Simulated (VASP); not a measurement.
VASP runs on PrS (space group Fm-3m) share one base input (PBE GGA, plane waves, VASP's PBE PAW potentials (set 64)) and change the settings named in each case.

File KPOINTS:
```
Automatic mesh
0
Gamma
10 10 10
0 0 0
```

File POSCAR:
```
PrS
1
    0.0000000000     2.9035900000     2.9035900000
    2.9035900000     0.0000000000     2.9035900000
    2.9035900000     2.9035900000     0.0000000000
Pr S
1 1
Direct
  0.0000000000   0.0000000000   0.0000000000
  0.5000000000   0.5000000000   0.5000000000
```

**INCAR**
```
SYSTEM = PrS
PREC = Accurate
ENCUT = 400
EDIFF = 1E-6
NELM = 100
ALGO = Normal
LREAL = .FALSE.
LASPH = .TRUE.
ISMEAR = 1
SIGMA = 0.1
GGA = PE
LMAXMIX = 6
LWAVE = .FALSE.
LCHARG = .FALSE.
ISIF = 2
```

POTCAR, in this order: Pr_3 S (PBE.64 set). Program: vasp_std.

| change | E(σ→0) (eV/atom) | −TS (eV) |
|---|---|---|
| base run | -6.4507 | -0.0005 |
| ISMEAR = 0, NELECT = 16.5, SIGMA = 0.05 | ? | -0.0008 |
| ISMEAR = 0, NELECT = 16.9, SIGMA = 0.05 | -6.7532 | -0.0011 |
| ISMEAR = 0, NELECT = 16.98, SIGMA = 0.05 | -6.5112 | -0.0020 |
| ISMEAR = 0, NELECT = 17.02, SIGMA = 0.05 | -6.3899 | -0.0017 |
| ISMEAR = 0, NELECT = 17.1, SIGMA = 0.05 | -6.1454 | -0.0012 |
| ISMEAR = 0, NELECT = 17.5, SIGMA = 0.05 | ? | -0.0022 |

Problem. Some entries are withheld; supply them.

Solution. 
- ISMEAR = 0, NELECT = 17.5, SIGMA = 0.05, E(σ→0) (eV/atom): -4.8943
- ISMEAR = 0, NELECT = 16.5, SIGMA = 0.05, E(σ→0) (eV/atom): -7.9172

Charged cells carry a uniform compensating background, so their energies depend on the zero of the potential and are not physical charging energies. The small jumps in −TS between nearby electron counts are largely scatter from the finite k-mesh at this narrow smearing. The 4f electrons are frozen in the core of the lanthanide potential, so 4f levels and their magnetism are missing.

Left out are runs that ran out of time, are held back, or changed the cell or the kind of run, fixed moments of cells without a moment, rows past the twelfth, gaps on odd meshes, pressures of charged cells and columns that move by less than the noise.

The structure comes from a computed database's PrS entry (Fm-3m); how it stands against other phases isn't given here. The cell was not relaxed at this level. The electron count is odd and the run is not spin-polarised, which forces a metal.
